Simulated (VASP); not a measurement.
Given:

```
CrKF6
1.0
    3.64953     2.10705     2.36799
   -3.64953     2.10705     2.36799
    0.00000    -4.21411     2.36799
K Cr F
1 1 6
Cartesian
  0.00000   0.00000   0.00000
  0.00000   0.00000   3.55199
  1.16321   0.86050   2.52582
 -1.16321  -0.86050   4.57816
 -1.32682   0.57712   2.52582
  1.32682  -0.57712   4.57816
  0.16361  -1.43762   2.52582
 -0.16361   1.43762   4.57816
```

All values below come from PBEsol GGA, VASP's PBE PAW potentials (set 64) (plane waves; VASP). Numerical set-up: 400 eV cut-off, 3×3×3 Γ-centred mesh, Fermi-Dirac smearing of 0.020 eV, potentials K_sv Cr_pv F.

At this cut-off the stress carries a Pulay error, which pulls relaxed volumes low. It can make up much of the negative pressure below, which therefore doesn't show how far the cell is truly stretched. The run has a spin-polarised start. Other spin orders were not tried in this run.

Which forces act on the atoms, in eV/Å?

| atom | Fx | Fy | Fz |
|---|---|---|---|
| K1 | 0.000 | 0.000 | 0.000 |
| Cr2 | 0.000 | 0.000 | 0.000 |
| F3 | -0.067 | -0.045 | -0.027 |
| F4 | 0.067 | 0.045 | 0.027 |
| F5 | 0.073 | -0.035 | -0.027 |
| F6 | -0.073 | 0.035 | 0.027 |
| F7 | -0.006 | 0.080 | -0.027 |
| F8 | 0.006 | -0.080 | 0.027 |

Give the stress tensor in GPa (positive for a compressed cell).

```
-10.09    0.00    0.00
  0.00  -10.09    0.00
  0.00    0.00   -9.44
```
The pressure is its mean diagonal, -9.87 GPa.

The structure comes from a computed database's KCrF6 entry (R-3); how it stands against other phases isn't given here. The cell was not relaxed at this level. The k-mesh is coarse (spacing up to 0.44 per Å, 2π included), so the numbers may not be converged in it.
